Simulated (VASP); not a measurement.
A cell of SrS (rock salt) near equilibrium:

```
SrS
1.0
    0.00000     3.03117     3.03117
    3.03117     0.00000     3.03117
    3.03117     3.03117     0.00000
Sr S
1 1
Direct
  0.00000   0.00000   0.00000
  0.50000   0.50000   0.50000
```

Level of theory: PBE GGA, VASP's PBE PAW potentials (set 64) (plane waves; VASP).

| run | ΔE (meV/atom) | σxx | σyy | σzz | largest shear component, with its sign (GPa) | largest force (eV/Å) | gap (eV) |
|---|---|---|---|---|---|---|---|
| as it is | 0.0 | -0.01 | -0.01 | -0.01 | 0.00 | 0.000 | 2.50 |
| after one change | 42.0 | 1.59 | 6.68 | 6.68 | 0.00 | 0.000 | 2.28 |
Stress is in GPa, positive when the cell is compressed; gaps are those on the k-mesh, and 0.00 means metallic.

Q: Which change was made?
A) atom 2 (S) moved by -0.075 Å along z
B) biaxial strain of -4.0 % in the yz plane
C) biaxial strain of -2.0 % in the yz plane
D) biaxial strain of -3.0 % in the xz plane

A: B, biaxial strain of -4.0 % in the yz plane

The compound is SrS in the rock salt structure.
